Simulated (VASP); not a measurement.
The cell holds one Ge (diamond) (100) slab, with vacuum along c, ions free to move until forces fall under 0.03 eV/Å, no reconstruction beyond this cell, dipole correction on.

Given:

```xyz
12
Lattice="4.0706 0.0000 0.0000 0.0000 4.0706 0.0000 0.0000 0.0000 32.5321" Properties=species:S:1:pos:R:3 pbc="T T T"
Ge     1.0177     2.0353     8.3227
Ge     1.0177     4.0706     9.7984
Ge     3.0530     0.0000    11.2343
Ge     3.0530     2.0353    12.6693
Ge     1.0177     2.0353    14.1010
Ge     1.0177     0.0000    15.5472
Ge     3.0530     0.0000    16.9850
Ge     3.0530     2.0353    18.4311
Ge     1.0177     2.0353    19.8628
Ge     1.0177     0.0000    21.2979
Ge     3.0530     0.0000    22.7337
Ge     3.0530     2.0353    24.2094
```

The numbers are results of PBE GGA, VASP's PBE PAW potentials (set 64) (plane waves; VASP), not measurements. Settings: 400 eV cut-off, 7×7×1 Γ-centred mesh, first-order Methfessel-Paxton smearing of 0.10 eV, potentials Ge_d.

Slab and bulk use different k-meshes, so the surface energy is good to a few per cent at best.

Problem. Predict its surface energy, work function, band gap (on the k-mesh).

Solution. 
```
Property                                                     Value
------------------------  ----------------------------------------
surface energy                                          1.41 J/m^2
work function                                              5.05 eV
band gap (on the k-mesh)  none (metal, semimetal or under 0.01 eV)
```

The cell is a thin slab with vacuum, built from Ge (diamond): (100) face.
